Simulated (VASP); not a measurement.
Calculation: r2SCAN meta-GGA, VASP's PBE PAW potentials (set 64) (plane waves; VASP 6.6.1).

A VASP calculation is set up with these files.

INCAR:
```
SYSTEM = NbN
PREC = Accurate
ENCUT = 520
EDIFF = 1E-7
NELM = 100
ALGO = Normal
LREAL = .FALSE.
LASPH = .TRUE.
ISMEAR = -5
METAGGA = R2SCAN
LMIXTAU = .TRUE.
LMAXMIX = 4
LWAVE = .FALSE.
LCHARG = .FALSE.
LORBIT = 11
NEDOS = 601
ISIF = 2
```

KPOINTS_OPT:
```
k-points along high-symmetry lines
10
Line-mode
Reciprocal
  0.000000   0.000000   0.000000 ! GAMMA
  0.500000   0.000000   0.500000 ! X

  0.500000   0.000000   0.500000 ! X
  0.625000   0.250000   0.625000 ! U

  0.375000   0.375000   0.750000 ! K
  0.000000   0.000000   0.000000 ! GAMMA

  0.000000   0.000000   0.000000 ! GAMMA
  0.500000   0.500000   0.500000 ! L

  0.500000   0.500000   0.500000 ! L
  0.500000   0.250000   0.750000 ! W

  0.500000   0.250000   0.750000 ! W
  0.500000   0.000000   0.500000 ! X
```

File POSCAR:
```
NbN
1
    0.0000000000     2.2053040391     2.2053040391
    2.2053040391    -0.0000000000     2.2053040391
    2.2053040391     2.2053040391     0.0000000000
Nb N
1 1
Direct
  0.0000000000   0.0000000000   0.0000000000
  0.5000000000   0.5000000000   0.5000000000
```

**KPOINTS**
```
Automatic mesh
0
Gamma
16 16 16
0 0 0
```

POTCAR, in this order: Nb_sv N (PBE.64 set). Program: vasp_std.

### Question
What does the run give for the energy per atom (σ→0), band gap (over mesh and band path)?

### Answer

| Item | Result |
|---|---|
| energy per atom (σ→0) | -18.128 eV/atom |
| band gap (over mesh and band path) | none (metal, semimetal or under 0.01 eV) |

### OSZICAR
```
...
DAV:  16    -0.362555070900E+02   -0.11425E-04   -0.17938E-05  6547   0.362E-02    0.574E-03
DAV:  17    -0.362555068673E+02    0.22270E-06   -0.29888E-07  3990   0.477E-03    0.540E-03
DAV:  18    -0.362555057728E+02    0.10945E-05   -0.44170E-07  4197   0.808E-03    0.115E-03
DAV:  19    -0.362555050217E+02    0.75109E-06   -0.38794E-07  4420   0.576E-03    0.288E-03
DAV:  20    -0.362555053334E+02   -0.31163E-06   -0.22647E-08  1965   0.201E-03    0.282E-03
DAV:  21    -0.362555053862E+02   -0.52848E-07   -0.75928E-09  1985   0.133E-03
   1 F= -.36255505E+02 E0= -.36255505E+02  d E =0.000000E+00
       N       E                     dE             ncg
```

The compound is NbN in the rock salt structure, the cubic δ form, which competes with hexagonal ones. It was relaxed first. VASP warned that the highest band is occupied, so more bands are needed.
